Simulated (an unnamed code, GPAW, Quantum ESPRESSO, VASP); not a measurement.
**BaRh2 (Fd-3m, 6 atoms in the cell) computed with different codes at matched settings**

Self-consistent single point, at a second geometry (lattice scaled by 0.98). First geometry:

```
CELL_PARAMETERS angstrom
      0.00000     3.95741     3.95741
      3.95741     0.00000     3.95741
      3.95741     3.95741     0.00000
ATOMIC_POSITIONS crystal
  Ba 0.50000 0.50000 0.50000
  Ba 0.75000 0.75000 0.75000
  Rh 0.12500 0.12500 0.62500
  Rh 0.12500 0.62500 0.12500
  Rh 0.12500 0.12500 0.12500
  Rh 0.62500 0.12500 0.12500
```
Moments meant for the start (each program seeds them in its own way; μB, in the order of the atoms Ba Ba Rh Rh Rh Rh): 0.0 0.0 1.0 1.0 1.0 1.0.

Shared settings, as the unnamed code writes them: kpoints.mp_grid.grid = 5 5 5; scf.occupations.method = fermi_dirac; scf.occupations.width = 0.01 Ry. Potentials and cutoffs stand in the table.

```tsv
code	model	ΔF from the first geometry (meV/atom)	pressure (GPa)	cutoff
Quantum ESPRESSO	PBEsol, GBRV 1.5 ultrasoft (PBESOL) pseudopotentials	-13.8	0.40	40 Ry
VASP	PBEsol, VASP's PBE PAW potentials (set 64)	-5.7	2.52	300 eV
GPAW	PBEsol, GPAW PAW datasets PBEsol (made by gpaw-setup)	-4.5	2.84	600 eV
unnamed code	PBEsol, default PAW files made with PBE	-21.0	0.38	30.9 Ry
```

For Quantum ESPRESSO (by 1.1 GPa) the energy change implies a higher mean pressure, against the two pressures, than for the other programs: a sign of finite-basis (Pulay) stress.

On the unnamed code's run: the starting moments vanished: the run ended non-magnetic. The program warned that a starting moment was not kept.

The spread over the programs that give each value: ΔF from the first geometry within 16.5 meV/atom; pressure within 2.46 GPa.

The unnamed code's pressure is given at a fixed set of plane waves, as the other plane-wave codes print theirs; with its correction for the finite basis it is 0.41 GPa.

VASP's run is marked for a possible Pulay error in its stress at this cutoff; no cutoff test was made.

The starting cell comes from a database of computed structures (which also holds hypothetical and non-ambient phases and stackings), without a prior relaxation at this level. For this run, on top of that: lattice scaled by 0.98.

Left out of this page: Elk, FLEUR and SIESTA (not drawn, or without a comparable value).

Keys are those of the unnamed code.
